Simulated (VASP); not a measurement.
# SiH₃F: convergence, excited state by fixed occupations

SiH₃F, molecule in box, 5 atoms in the cell. PBE, excited states by fixed occupations; PAW potentials F, Si, H (PBE set). VASP 6.6.1.

Wanted: vertical excitation within 0.03 eV; triplet within 0.03 eV.

Electron moved: highest filled to lowest empty level.

POSCAR of the starting run:
```
SiH3F
1.0
   10.1550000000      0.0000000000      0.0000000000
    0.0000000000     10.7110000000      0.0000000000
    0.0000000000      0.0000000000     10.9020000000
F Si H
1 1 3
Direct
    0.3938907500      0.5163425500      0.6055661000
    0.5236679100      0.4993418200      0.5240467100
    0.4831857900      0.4831626400      0.3944339000
    0.5950901500      0.3874413000      0.5682875100
    0.6061092500      0.6125587000      0.5381821100
```

The series start from Algorithm at fixed occupations: Damped, LDIAG false; Cutoff (eV): 430; SCF threshold (eV): 1e-5; Vacuum (Å): 8. Each series keeps the choices made before it, and each single choice may use up half of a tolerance. Times cover all steps of a run.

## Algorithm at fixed occupations

| Algorithm at fixed occupations | Vertical excitation (eV) | Triplet (eV) | Time (s) |
|---|---|---|---|
| Damped, LDIAG false | 7.050 | 6.932 | 82 |
| All, LDIAG false | 7.050 | 6.932 | 103 |
| VeryFast, LDIAG false | 7.051 | 6.932 | 133 |
| Normal | no result | no result | 577 |

Chosen: Damped, LDIAG false; no other choice that stays within half of the tolerance saves 30 % of the time.

## Cutoff (eV)

| Cutoff (eV) | Vertical excitation (eV) | Triplet (eV) | Time (s) |
|---|---|---|---|
| 300 | 7.065 | 6.942 | 42 |
| 360 | 7.056 | 6.937 | 57 |
| 430 | 7.050 | 6.932 | 82 |
| 520 | 7.049 | 6.931 | 106 |
| 650 (reference) | 7.050 | 6.932 | 147 |

Chosen: 360, the loosest value from which every tighter one stays within half of the tolerance.

## SCF threshold (eV)

| SCF threshold (eV) | Vertical excitation (eV) | Triplet (eV) |
|---|---|---|
| 0.0001 | 7.056 | 6.937 |
| 1e-5 | 7.056 | 6.937 |
| 1e-6 (reference) | 7.056 | 6.937 |

Chosen: 0.0001.

## Vacuum (Å)

| Vacuum (Å) | Vertical excitation (eV) | Triplet (eV) | Time (s) |
|---|---|---|---|
| 6 | 7.079 | 6.956 | 24 |
| 8 | 7.056 | 6.937 | 70 |
| 10 | 7.048 | 6.930 | 101 |
| 12 (reference) | 7.037 | 6.919 | 192 |

Chosen: 10.

## All choices together

| Input | Vertical excitation (eV) | Triplet (eV) | Time (s) |
|---|---|---|---|
| fixed occupations from random orbitals, ALGO = Normal, at the starting cutoff and vacuum (naive) | no result | no result | 199 |
| chosen settings | 7.048 | 6.930 | 101 |
| reference settings throughout | 7.040 | 6.923 | 540 |

The tolerance is met.

## The input

INCAR.step1:
```
PREC = Accurate ; ENCUT = 360
EDIFF = 1E-4 ; NELM = 200
ALGO = Normal ; ISMEAR = 0
SIGMA = 0.01 ; LREAL = F
LASPH = T ; LMAXMIX = 4
LORBIT = 11 ; LWAVE = T
LCHARG = F ; GGA = PE
ISYM = 0 ; ISPIN = 2
MAGMOM = 5*0 ; NBANDS = 15
NUPDOWN = 0
```

INCAR.step2:
```
PREC = Accurate ; ENCUT = 360
EDIFF = 1E-4 ; NELM = 300
ALGO = Damped ; ISMEAR = -2
SIGMA = 0.01 ; LREAL = F
LASPH = T ; LMAXMIX = 4
LORBIT = 11 ; LWAVE = F
LCHARG = F ; GGA = PE
ISYM = 0 ; ISPIN = 2
MAGMOM = 5*0 ; NBANDS = 16
ISTART = 1 ; TIME = 0.4
LDIAG = F ; FERWE = 7*1 9*0
FERDO = 6*1 1*0 1*1 8*0
```

INCAR.step3, as INCAR.step2 but for:
```
- FERWE = 7*1 9*0
- FERDO = 6*1 1*0 1*1 8*0
+ FERWE = 8*1 8*0
+ FERDO = 6*1 10*0
```

KPOINTS:
```
k-points
0
Gamma
  1 1 1
```

POSCAR:
```
SiH3F
1.0
   12.1550000000      0.0000000000      0.0000000000
    0.0000000000     12.7110000000      0.0000000000
    0.0000000000      0.0000000000     12.9020000000
F Si H
1 1 3
Direct
    0.4113499700      0.5137712100      0.5892014200
    0.5197735900      0.4994453800      0.5203190300
    0.4859524000      0.4858118300      0.4107985800
    0.5794440200      0.4051513200      0.5577016900
    0.5886500300      0.5948486800      0.5322631900
```

Commands (each step's output is kept before the next begins):
```
cat potpaw_PBE.64/F/POTCAR potpaw_PBE.64/Si/POTCAR potpaw_PBE.64/H/POTCAR > POTCAR
cp INCAR.step1 INCAR
mpirun -np 4 vasp_gam > vasp.out
cp WAVECAR WAVECAR.0
cp INCAR.step2 INCAR
mpirun -np 4 vasp_gam > vasp.out
cp WAVECAR.0 WAVECAR
cp INCAR.step3 INCAR
mpirun -np 4 vasp_gam > vasp.out
```

Limits: The excited determinant mixes singlet and triplet.

The chosen input took VASP 6.6.1 101 s on 4 cores (Intel Xeon Platinum 8488C (Sapphire Rapids)), a shared host.
